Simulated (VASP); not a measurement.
These are LDA (Ceperley-Alder, Perdew-Zunger), VASP's LDA PAW potentials (set 64) (plane waves; VASP) values and carry that method's errors.

VASP ran on this input.

File KPOINTS:
```
Automatic mesh
0
Gamma
9 9 9
0 0 0
```

**POSCAR**
```
Be2C
1
    0.0000000000     2.0924617002     2.0924617002
    2.0924617002     0.0000000000     2.0924617002
    2.0924617002     2.0924617002     0.0000000000
Be C
2 1
Direct
  0.2500000000   0.2500000000   0.2500000000
  0.7500000000   0.7500000000   0.7500000000
  0.0000000000   0.0000000000   0.0000000000
```

INCAR:
```
SYSTEM = Be2C
PREC = Accurate
ENCUT = 520
EDIFF = 1E-7
NELM = 100
ALGO = Normal
LREAL = .FALSE.
LASPH = .TRUE.
ISMEAR = 0
SIGMA = 0.05
LWAVE = .FALSE.
LCHARG = .FALSE.
ISIF = 2
```

POTCAR, in this order: Be C (LDA.64 set). Program: vasp_std.

Q: Predict the energy per atom (σ→0), pressure.

A: 
```
Property                        Value
---------------------  --------------
energy per atom (σ→0)  -6.459 eV/atom
pressure                    14.95 GPa
```

OSZICAR:
```
...
DAV:   6    -0.194928507165E+02    0.12133E+01   -0.45002E+00   576   0.123E+01    0.237E+00
DAV:   7    -0.194004217650E+02    0.92429E-01   -0.20121E-01   824   0.326E+00    0.133E+00
DAV:   8    -0.193778328499E+02    0.22589E-01   -0.15931E-02   584   0.118E+00    0.133E-01
DAV:   9    -0.193778408545E+02   -0.80046E-05   -0.75344E-05   800   0.906E-02    0.948E-02
DAV:  10    -0.193778450186E+02   -0.41641E-05   -0.17492E-05   688   0.374E-02    0.410E-03
DAV:  11    -0.193778446758E+02    0.34281E-06   -0.11377E-06   656   0.691E-03    0.151E-03
DAV:  12    -0.193778446738E+02    0.19844E-08   -0.28085E-07   560   0.362E-03
   1 F= -.19377845E+02 E0= -.19377845E+02  d E =-.164897E-10
```

The compound is Be2C in the antifluorite structure. This cell is one point of a volume scan, at 0.94 of the reference volume.
